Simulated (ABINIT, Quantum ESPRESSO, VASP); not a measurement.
Code comparison for C (C2/m, 2 atoms in the cell)

Self-consistent single point.

```xyz
2
Lattice="2.1273 -1.2283 0.0000 2.1273 1.2283 0.0000 -1.3791 0.0000 3.5028" Properties=species:S:1:pos:R:3 pbc="T T T"
C      3.5455     0.0000     0.0003
C     -0.6700     0.0000     3.5025
```

Shared settings, as Quantum ESPRESSO writes them: occupations = smearing; smearing = gauss; degauss = 0.0036749 Ry; K_POINTS = automatic 6 6 4 0 0 0. Potentials and cutoffs stand in the table.

| code | model | pressure (GPa) | largest force (eV/Å) | gap on the mesh (eV) | cutoff |
|---|---|---|---|---|---|
| ABINIT | PBEsol, norm-conserving pseudopotentials (PseudoDojo nc-sr-04 PBEsol standard) | 1.83 | 0.053 | 0.475 | 41 Ha |
| VASP | PBEsol, VASP's PBE PAW potentials (set 64) | -0.58 | 0.054 | – | 400 eV |
| Quantum ESPRESSO | PBEsol, SSSP 1.1.2 efficiency (PBE) pseudopotentials | 1.32 | 0.052 | 0.476 | 45 Ry |

A dash marks a value that a program does not give, or that is left out as unsure.

No gap is tabulated for VASP.

The cell is graphite with a near-rhombohedral stacking of its layers, a semimetal. The gaps are read on the mesh, which misses the points where the bands meet, so they are artefacts of the mesh and not a band gap of the material.

The spread over the programs that give each value: pressure within 2.41 GPa; largest force within 0.002 eV/Å; gap on the mesh within 0.001 eV.

In the pressure, VASP (by 1.90) lies more than 1 GPa from the median of the plane-wave programs.

On the base mesh (16 16 9 0 0 0) the same programs gave: Quantum ESPRESSO pressure 1.26 GPa, gap on the mesh 0.608 eV; ABINIT pressure 1.78 GPa, gap on the mesh 0.610 eV; VASP pressure -0.64 GPa.

The largest force is only 0.003 eV/Å in all three programs on the base mesh, so the forces of about 0.05 eV/Å in the table come from the coarse mesh. The table compares the programs at equal settings, not converged values.

VASP's run is marked for a possible Pulay error in its stress at this cutoff; no cutoff test was made.

The starting cell comes from a database of computed structures (which also holds hypothetical and non-ambient phases and stackings), without a prior relaxation at this level.

Left out of this page: unnamed code, GPAW, FLEUR and SIESTA (not drawn, or without a comparable value); CP2K (on another mesh).
